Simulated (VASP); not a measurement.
# MgCdS2 (P1) in VASP: a series of runs

MgCdS2 is run at these levels: r2SCAN; tasks: single point.

All numbers are computed with VASP 6.6.1; they aren't measurements. Logs are shortened: lines on timing, memory, paths and dates and some standing lists are left out, and cuts for length are marked.

### 1 The cell of the first run

The typed cell holds 4 atoms: a = 6.542 Å, b = 6.542 Å, c = 6.542 Å, α = 33.53°, β = 33.53°, γ = 33.53°.

### 2 Single point, r2SCAN

Input file POSCAR:

```
MgCdS2
1.0
    1.8867760225      1.0893306445      6.1682546546
   -1.8867760225      1.0893306445      6.1682546546
    0.0000000000     -2.1786612889      6.1682546546
Mg Cd S
1 1 2
Direct
    1.0007458863     -0.0026853517     -0.0008312786
    0.4989105934      0.5001608742      0.5007291272
    0.2619533859      0.2520910600      0.2503259090
    0.7418769659      0.7483954927      0.7480325033
```

Input file INCAR.step1:

```
SYSTEM = MgCdS2
PREC = Accurate ; ENCUT = 580
ISMEAR = -1 ; SIGMA = 0.02
LREAL = .False. ; LASPH = .True.
NELM = 120 ; NBANDS = 29
GGA = PE ; ALGO = Normal
EDIFF = 1E-5 ; LWAVE = .True.
LCHARG = .False. ; GGA_COMPAT = .False.
```

Input file INCAR.step2:

```
SYSTEM = MgCdS2
PREC = Accurate ; ENCUT = 580
EDIFF = 1E-6 ; ISMEAR = -1
SIGMA = 0.02 ; LREAL = .False.
LASPH = .True. ; NELM = 120
ALGO = Normal ; ISIF = 2
LWAVE = .False. ; LCHARG = .False.
METAGGA = R2SCAN ; LMIXTAU = .True.
NBANDS = 29 ; ISTART = 1
GGA_COMPAT = .False.
```

Input file KPOINTS:

```
regular mesh
0
Gamma
  4 4 4
  0 0 0
```

Potentials or basis: VASP PAW PBE potentials, release 64 (Mg_sv, Cd_sv_GW, S).

Launch:

```console
$ cat potpaw_PBE.64/Mg_sv/POTCAR potpaw_PBE.64/Cd_sv_GW/POTCAR potpaw_PBE.64/S/POTCAR > POTCAR
$ cp INCAR.step1 INCAR
$ mpirun -np 1 vasp_std > vasp.out
$ cp INCAR.step2 INCAR
$ mpirun -np 1 vasp_std > vasp.out
```

OUTCAR:

```text
SYSTEM = MgCdS2
   PREC = Accurate
   ENCUT = 580
   EDIFF = 1E-6
   ISMEAR = -1
   LREAL = .False.
   LASPH = .True.
   NELM = 120
   ISIF = 2
   METAGGA = R2SCAN
   ISTART = 1

 ion  position               nearest neighbor table
   1  0.001  0.997  0.999-
   2  0.499  0.500  0.501-   4 2.71   4 2.71   3 2.71   3 2.71   4 2.72
   3  0.262  0.252  0.250-   2 2.71   2 2.71
   4  0.742  0.748  0.748-   2 2.71   2 2.71   2 2.72

  LATTYP: Found a trigonal (rhomboedric) cell.
 ALAT       =     6.5417070017
 COS(alpha) =     0.8336248287

  Lattice vectors:

 A1 = (   1.8867760225,   1.0893306445,   6.1682546546)
 A2 = (  -1.8867760225,   1.0893306445,   6.1682546546)
 A3 = (   0.0000000000,  -2.1786612889,   6.1682546546)

Analysis of symmetry for initial positions (statically):
=====================================================================
 Subroutine PRICEL returns:
 Original cell was already a primitive cell.

 Routine SETGRP: Setting up the symmetry group for a
 trigonal (rhombohedral) supercell.

 Subroutine GETGRP returns: Found  1 space group operations
 (whereof  1 operations were pure point group operations)
 out of a pool of 12 trial point group operations.

The static configuration has the point symmetry C_1 .

Analysis of symmetry for dynamics (positions and initial velocities):
=====================================================================
 Subroutine PRICEL returns:
 Original cell was already a primitive cell.

 Routine SETGRP: Setting up the symmetry group for a
 trigonal (rhombohedral) supercell.

 Subroutine GETGRP returns: Found  1 space group operations
 (whereof  1 operations were pure point group operations)
 out of a pool of 12 trial point group operations.

The dynamic configuration has the point symmetry C_1 .

 Subroutine INISYM returns: Found  1 space group operations
 (whereof  1 operations are pure point group operations),
 and found     1 'primitive' translations

----------------------------------------------------------------------------------------

                                     Primitive cell

  volume of cell :      76.0665

  direct lattice vectors                    reciprocal lattice vectors
     1.886776023  1.089330644  6.168254655     0.265002308  0.152999154  0.054040138
    -1.886776023  1.089330644  6.168254655    -0.265002308  0.152999154  0.054040138
     0.000000000 -2.178661289  6.168254655     0.000000000 -0.305998307  0.054040138

  length of vectors
     6.541707002  6.541707002  6.541707002     0.310733488  0.310733488  0.310733488

  position of ions in fractional coordinates (direct lattice)
     0.000745886  0.997314648  0.999168721
     0.498910593  0.500160874  0.500729127
     0.261953386  0.252091060  0.250325909
     0.741876966  0.748395493  0.748032503

  ion indices of the primitive-cell ions
   primitive index   ion index
                 1           1
                 2           2
                 3           3
                 4           4

----------------------------------------------------------------------------------------

 KPOINTS: regular mesh

Automatic generation of k-mesh.
 Grid dimensions read from file:
 generate k-points for:    4    4    4

 Generating k-lattice:

  Cartesian coordinates                     Fractional coordinates (reciprocal lattice)
     0.066250577  0.038249788  0.013510035     0.250000000 -0.000000000  0.000000000
    -0.066250577  0.038249788  0.013510035    -0.000000000  0.250000000  0.000000000
     0.000000000 -0.076499577  0.013510035     0.000000000  0.000000000  0.250000000

  Length of vectors
     0.077683372  0.077683372  0.077683372

  Shift w.r.t. Gamma in fractional coordinates (k-lattice)
     0.000000000  0.000000000  0.000000000

 Subroutine IBZKPT returns following result:
 ===========================================

 Found     36 irreducible k-points:

 Following reciprocal coordinates:
            Coordinates               Weight
  0.000000  0.000000  0.000000      1.000000
  0.250000  0.000000  0.000000      2.000000
  0.000000  0.250000  0.000000      2.000000
  0.000000  0.000000  0.250000      2.000000
  0.500000  0.000000  0.000000      1.000000
  0.000000  0.500000  0.000000      1.000000
[... 16 lines left out ...]
  0.250000  0.250000  0.250000      2.000000
  0.500000  0.250000  0.250000      2.000000
 [... further k-points ...]
   k-points           NKPTS =     36   k-points in BZ     NKDIM =     36   number of bands    NBANDS=     29
   number of dos      NEDOS =    301   number of ions     NIONS =      4
   total plane-waves  NPLWV = 157464
   dimension x,y,z NGX =    54 NGY =   54 NGZ =   54
   dimension x,y,z NGXF=   108 NGYF=  108 NGZF=  108
   ions per type =               1   1   2
   NGX,Y,Z   is equivalent  to a cutoff of  13.72, 13.72, 13.72 a.u.
   NGXF,Y,Z  is equivalent  to a cutoff of  27.45, 27.45, 27.45 a.u.
 SYSTEM =  MgCdS2
   PREC   = accura    normal or accurate (medium, high low for compatibility)
   ISTART =      1    job   : 0-new  1-cont  2-samecut
   ICHARG =      0    charge: 1-file 2-atom 10-const
   ISPIN  =      1    spin polarized calculation?
   LNONCOLLINEAR =      F non collinear calculations
   LSORBIT =      F    spin-orbit coupling
   LASPH  =      T    aspherical Exc in radial PAW
   ENCUT  =  580.0 eV  42.63 Ry    6.53 a.u.  12.85 12.85 12.85*2*pi/ulx,y,z
   NELM   =    120;   NELMIN=  2; NELMDL=  0     # of ELM steps
   EDIFF  = 0.1E-05   stopping-criterion for ELM
   LREAL  =      F    real-space projection
   EDIFFG = 0.1E-04   stopping-criterion for IOM
   NSW    =      0    number of steps for IOM
   IBRION =     -1    ionic relax: 0-MD 1-quasi-New 2-CG
   NFREE  =      0    steps in history (QN), initial steepest desc. (CG)
   ISIF   =      2    stress and relaxation
   ISYM   =      2    0-nonsym 1-usesym 2-fastsym
   POTIM  = 0.5000    time-step for ionic-motion
   TEBEG  =    0.0;   TEEND  =   0.0 temperature during run
   PSTRESS=    0.0 pullay stress
   NELECT =      42.0000    total number of electrons
   NUPDOWN=      -1.0000    fix difference up-down
   EMIN   =  10.00;   EMAX   =-10.00  energy-range for DOS
   EFERMI =   0.00;   METHOD = LEGACY
   ISMEAR =    -1;   SIGMA  =   0.02  broadening in eV -4-tet -1-fermi 0-gaus
   EFERMI_NEDOS =   21; number of points for ismear=-14 and -15
   IALGO  =     38    algorithm
   IMIX   =      4    mixing-type and parameters
     AMIX     =   0.40;   BMIX     =  1.00
     AMIX_MAG =   1.60;   BMIX_MAG =  1.00
  volume/ion in A,a.u.               =      19.02       128.33
  Fermi-wavevector in a.u.,A,eV,Ry     =   1.343054  2.538004 24.542098  1.803793
  Thomas-Fermi vector in A             =   2.471158
   LORBIT       =      0    0 simple, 1 ext, 2 COOP (PROOUT), +10 PAW based schemes
   METAGGA = R2SCAN    functional components
   LHFCALC =     F    Hartree Fock is set to
   AEXX    =    0.0000 exact exchange contribution
   IVDW    =     0    specifies the selected vdW correction
   LEPSILON=     F    determine dielectric tensor
   LRPA    =     F    only Hartree local field effects (RPA)
 non-spin polarized calculation
  energy-cutoff  :      580.00
  volume of cell :       76.07
 maximum number of plane-waves:      2437
 NGX is ok and might be reduce to    54
   NGX = 25   NGY = 25   NGZ = 25

 number of electron      42.0000003 magnetization

 Free energy of the ion-electron system (eV)
  ---------------------------------------------------
  ext. energy  EPLUGINS =         0.00000000
  ---------------------------------------------------
  free energy    TOTEN  =       -45.03692046 eV

  energy without entropy =      -45.03692046  energy(sigma->0) =      -45.03692046

 E-fermi :   4.5235     XC(G=0): -10.7452

 val. band max:        4.0261382475   @ k =   0.5000   0.5000   0.5000
 cond. band min:       5.9572339766   @ k =   0.5000   0.5000   0.0000
 fundamental gap:      1.9310957291
 Fermi energy:         4.5234516853

 k-point     1 :       0.0000    0.0000    0.0000
  band No.  band energies     occupation
      1    -100.2571      2.00000
      2     -73.8059      2.00000
      3     -60.4322      2.00000
      4     -60.4286      2.00000
      5     -60.4229      2.00000
      6     -38.9285      2.00000
[... 21 lines left out ...]
     28      13.0667      0.00000
     29      14.1872      0.00000

 k-point     2 :       0.2500    0.0000    0.0000
  band No.  band energies     occupation
      1    -100.2571      2.00000
      2     -73.8055      2.00000
      3     -60.4329      2.00000
      4     -60.4287      2.00000
      5     -60.4227      2.00000
      6     -38.9283      2.00000
[... 21 lines left out ...]
     28      13.4750      0.00000
     29      13.4915      0.00000

 k-point     3 :       0.0000    0.2500    0.0000
  band No.  band energies     occupation
      1    -100.2571      2.00000
      2     -73.8055      2.00000
      3     -60.4325      2.00000
      4     -60.4291      2.00000
      5     -60.4227      2.00000
      6     -38.9283      2.00000
[... 21 lines left out ...]
     28      13.4007      0.00000
     29      13.5369      0.00000

 k-point     4 :       0.0000    0.0000    0.2500
  band No.  band energies     occupation
      1    -100.2571      2.00000
      2     -73.8055      2.00000
      3     -60.4325      2.00000
      4     -60.4292      2.00000
      5     -60.4227      2.00000
      6     -38.9283      2.00000
[... 597 lines left out ...]
     28      15.9920      0.00000
     29      17.0455      0.00000

 k-point    23 :       0.2500    0.2500    0.2500
  band No.  band energies     occupation
      1    -100.2571      2.00000
      2     -73.8056      2.00000
      3     -60.4322      2.00000
      4     -60.4285      2.00000
      5     -60.4226      2.00000
      6     -38.9285      2.00000
[... 21 lines left out ...]
     28      13.1202      0.00000
     29      13.6768      0.00000

 k-point    24 :       0.5000    0.2500    0.2500
  band No.  band energies     occupation
      1    -100.2570      2.00000
      2     -73.8053      2.00000
      3     -60.4329      2.00000
      4     -60.4286      2.00000
      5     -60.4226      2.00000
      6     -38.9283      2.00000
[... 21 lines left out ...]
     28      12.7197      0.00000
     29      14.3712      0.00000

 [... further k-points ...]

------------------------ aborting loop because EDIFF is reached ----------------------------------------

  FORCE on cell =-STRESS in cart. coord.  units (eV):
  Direction    XX          YY          ZZ          XY          YZ          ZX
  --------------------------------------------------------------------------------------
  -------------------------------------------------------------------------------------
  Total       -0.1059936     -0.1066465     -0.2900214     -0.0019159      0.0345839      0.0460286
  in kB       -2.2325273     -2.2462791     -6.1086753     -0.0403546      0.7284353      0.9694929
  external PRESSURE =      -3.5291606 kB  Pullay stress =       0.0000000 kB

 VOLUME and BASIS-vectors are now :
 -----------------------------------------------------------------------------
  energy-cutoff  :      580.00
  volume of cell :       76.07
      direct lattice vectors                 reciprocal lattice vectors
     1.886776023  1.089330644  6.168254655     0.265002308  0.152999154  0.054040138
    -1.886776023  1.089330644  6.168254655    -0.265002308  0.152999154  0.054040138
     0.000000000 -2.178661289  6.168254655     0.000000000 -0.305998307  0.054040138

 POSITION                                       TOTAL-FORCE (eV/Angst)
 -----------------------------------------------------------------------------------
     -1.88030     -1.08963     12.31942        -0.001399      0.013617      0.093324
     -0.00236     -0.00260      9.25115         0.009221      0.011131     -0.036960
      0.01861      0.01459      4.71483        -0.037051     -0.035675     -0.062232
     -0.01230     -0.00631     13.80643         0.029228      0.010927      0.005867
 -----------------------------------------------------------------------------------
    total drift:                                0.008567      0.001968     -0.028366

  FREE ENERGIE OF THE ION-ELECTRON SYSTEM (eV)
  ---------------------------------------------------
  free  energy   TOTEN  =       -45.0369204638 eV

  energy  without entropy=      -45.0369204638  energy(sigma->0) =      -45.03692046
```

Run time: 9.1 min. Hardware: 1 thread of Intel Xeon 6975P-C (Granite Rapids), shared host; peak memory 0.48 GiB.

Results:

```yaml
Free_energy: -45.0369 eV
Pressure: -0.4 GPa
Largest_force: 0.094 eV/Å
Band_gap_on_the_k_mesh: 1.93 eV (least direct gap 2.15 eV)
```

Forces on the atoms (eV/Å):
```
Mg  -0.001  0.014  0.093
Cd   0.009  0.011 -0.037
S   -0.037 -0.036 -0.062
S    0.029  0.011  0.006
```

Caveat: the k points lie up to 0.49 Å⁻¹ apart; the cutoff is under 1.25 times the usual one of these potentials, so pressure, stress and relaxed cells hold a basis-set (Pulay) error; the atoms stand as in a frame of molecular dynamics; the PAW data sets were made with another functional, which shifts forces and pressure a little.

### 3 Single point, r2SCAN

Input file POSCAR:

```
MgCdS2
1.0
    1.8867760225      1.0893306445      6.1682546546
   -1.8867760225      1.0893306445      6.1682546546
    0.0000000000     -2.1786612889      6.1682546546
Mg Cd S
1 1 2
Direct
    1.0001564213     -0.0027543521     -0.0023961325
    0.4978708820      0.4993342248      0.5021882416
    0.2704761517      0.2514118857      0.2450259868
    0.7372736800      0.7510506199      0.7510039661
```

Input file INCAR.step1:

```
  PREC = Accurate
  ENCUT = 580
  ISMEAR = -1
  SIGMA = 0.02
  LREAL = F
  LASPH = T
  NELM = 120
  NBANDS = 29
  GGA = PE
  ALGO = Normal
  EDIFF = 1E-5
  LWAVE = T
  LCHARG = F
  GGA_COMPAT = F
```

Input file INCAR.step2:

```
  PREC = Accurate
  ENCUT = 580
  EDIFF = 1E-6
  ISMEAR = -1
  SIGMA = 0.02
  LREAL = F
  LASPH = T
  NELM = 120
  ALGO = Normal
  ISIF = 2
  LWAVE = F
  LCHARG = F
  METAGGA = R2SCAN
  LMIXTAU = T
  NBANDS = 29
  ISTART = 1
  GGA_COMPAT = F
```

Input file KPOINTS:

```
Automatic mesh
0
Gamma
  4 4 4
```

Potentials or basis: VASP PAW PBE potentials, release 64 (Mg_sv, Cd_sv_GW, S).

Launch:

```console
$ cat potpaw_PBE.64/Mg_sv/POTCAR potpaw_PBE.64/Cd_sv_GW/POTCAR potpaw_PBE.64/S/POTCAR > POTCAR
$ cp INCAR.step1 INCAR
$ mpirun -np 1 vasp_std > vasp.out
$ cp INCAR.step2 INCAR
$ mpirun -np 1 vasp_std > vasp.out
```

Wall time 20 min (1 thread of Intel Xeon Platinum 8488C (Sapphire Rapids), shared host); peak memory 0.49 GiB.

It converged, with:

* Free energy: -45.0302 eV
* Pressure: -0.3 GPa
* Largest force: 0.217 eV/Å
* Band gap on the k mesh: 1.89 eV (least direct gap 2.15 eV)

Forces on the atoms (eV/Å):
```
Mg   0.021  0.030  0.214
Cd   0.003  0.030 -0.062
S   -0.081 -0.086 -0.160
S    0.058  0.026  0.007
```

Stress tensor (GPa, compression positive):
```
-0.14  0.01  0.22
 0.01 -0.17  0.19
 0.22  0.19 -0.54
```

Levels at points of the mesh, in eV from the valence-band top:
| k point | band 17 | band 18 | band 19 | band 20 | band 21 | band 22 | band 23 | band 24 | band 25 | band 26 |
| --- | --- | --- | --- | --- | --- | --- | --- | --- | --- | --- |
| (0.00, 0.00, 0.00) | -0.52 | -0.50 | -0.44 | -0.36 | -0.34 | 2.83 | 4.58 | 6.94 | 6.95 | 8.49 |
| (0.50, 0.00, 0.00) | -4.01 | -2.30 | -1.97 | -1.45 | -1.07 | 3.56 | 4.51 | 6.48 | 7.53 | 8.44 |
| (0.00, 0.50, 0.00) | -4.07 | -2.44 | -1.83 | -1.45 | -1.10 | 3.56 | 4.49 | 6.79 | 7.29 | 8.38 |
| (0.00, 0.00, 0.50) | -4.08 | -2.46 | -1.80 | -1.46 | -1.11 | 3.56 | 4.48 | 6.85 | 7.25 | 8.37 |
| (0.50, 0.50, 0.00) | -4.32 | -2.01 | -1.98 | -0.37 | -0.25 | 1.89 | 4.50 | 5.62 | 6.90 | 6.91 |
| (0.50, 0.00, 0.50) | -4.32 | -2.00 | -1.98 | -0.36 | -0.25 | 1.90 | 4.49 | 5.63 | 6.90 | 6.91 |
| (0.00, 0.50, 0.50) | -4.30 | -2.01 | -2.00 | -0.31 | -0.30 | 1.94 | 4.48 | 5.64 | 6.87 | 6.91 |
| (0.50, 0.50, 0.50) | -3.09 | -0.84 | -0.77 | -0.13 | 0.00 | 4.64 | 4.92 | 7.49 | 7.82 | 7.93 |

Caveat: the k points lie up to 0.49 Å⁻¹ apart; the cutoff is under 1.25 times the usual one of these potentials, so pressure, stress and relaxed cells hold a basis-set (Pulay) error; the atoms stand as in a frame of molecular dynamics; the PAW data sets were made with another functional, which shifts forces and pressure a little.

### 4 Single point, r2SCAN

Input file POSCAR:

```
MgCdS2
1.0
    1.8867760225      1.0893306445      6.1682546546
   -1.8867760225      1.0893306445      6.1682546546
    0.0000000000     -2.1786612889      6.1682546546
Mg Cd S
1 1 2
Direct
    1.0007458863     -0.0026853517     -0.0008312786
    0.4989105934      0.5001608742      0.5007291272
    0.2619533859      0.2520910600      0.2503259090
    0.7418769659      0.7483954927      0.7480325033
```

Input file INCAR.step1:

```
SYSTEM = MgCdS2
PREC = Accurate ; ENCUT = 750
ISMEAR = -1 ; SIGMA = 0.02
LREAL = .False. ; LASPH = .True.
NELM = 120 ; NBANDS = 29
GGA = PE ; ALGO = Normal
EDIFF = 1E-5 ; LWAVE = .True.
LCHARG = .False. ; GGA_COMPAT = .False.
```

Input file INCAR.step2:

```
SYSTEM = MgCdS2
PREC = Accurate ; ENCUT = 750
EDIFF = 1E-6 ; ISMEAR = -1
SIGMA = 0.02 ; LREAL = .False.
LASPH = .True. ; NELM = 120
ALGO = Normal ; ISIF = 2
LWAVE = .False. ; LCHARG = .False.
METAGGA = R2SCAN ; LMIXTAU = .True.
NBANDS = 29 ; ISTART = 1
GGA_COMPAT = .False.
```

Input file KPOINTS:

```
regular mesh
0
Gamma
  4 4 4
  0 0 0
```

Launch:

```console
$ cat potpaw_PBE.64/Mg_sv/POTCAR potpaw_PBE.64/Cd_sv_GW/POTCAR potpaw_PBE.64/S/POTCAR > POTCAR
$ cp INCAR.step1 INCAR
$ mpirun -np 1 vasp_std > vasp.out
$ cp INCAR.step2 INCAR
$ mpirun -np 1 vasp_std > vasp.out
```

Run time: 19 min. Hardware: 1 thread of Intel Xeon Platinum 8259CL at 2.50GHz (Skylake/Cascade Lake), shared host; peak memory 0.66 GiB.

The run converged. Its results:

```yaml
Free_energy: -45.0248 eV
Pressure: -0.1 GPa
Largest_force: 0.135 eV/Å
Band_gap_on_the_k_mesh: 1.93 eV (least direct gap 2.15 eV)
```

Forces in eV/Å, atoms in the order of the input:
```
Mg  -0.010  0.010  0.134
Cd   0.012  0.012 -0.051
S   -0.034 -0.035 -0.076
S    0.032  0.012 -0.008
```

Stress tensor (GPa, compression positive):
```
 0.06 -0.01  0.10
-0.01  0.06  0.07
 0.10  0.07 -0.34
```

Levels at points of the mesh, in eV from the valence-band top:
| k point | band 19 | band 20 | band 21 | band 22 | band 23 | band 24 |
| --- | --- | --- | --- | --- | --- | --- |
| (0.00, 0.00, 0.00) | -0.41 | -0.35 | -0.33 | 2.87 | 4.61 | 6.97 |
| (0.50, 0.00, 0.00) | -1.88 | -1.41 | -1.05 | 3.60 | 4.53 | 6.64 |
| (0.00, 0.50, 0.00) | -1.81 | -1.42 | -1.06 | 3.60 | 4.52 | 6.80 |
| (0.00, 0.00, 0.50) | -1.80 | -1.42 | -1.06 | 3.60 | 4.52 | 6.81 |
| (0.50, 0.50, 0.00) | -1.95 | -0.31 | -0.22 | 1.93 | 4.54 | 5.66 |
| (0.50, 0.00, 0.50) | -1.95 | -0.31 | -0.22 | 1.93 | 4.53 | 5.66 |
| (0.00, 0.50, 0.50) | -1.96 | -0.29 | -0.24 | 1.94 | 4.53 | 5.67 |
| (0.50, 0.50, 0.50) | -0.74 | -0.06 | 0.00 | 4.68 | 4.95 | 7.56 |

Caveat: the k points lie up to 0.49 Å⁻¹ apart; the atoms stand as in a frame of molecular dynamics; the PAW data sets were made with another functional, which shifts forces and pressure a little. A k mesh can miss the band edges.

[end of part 1 of 2]
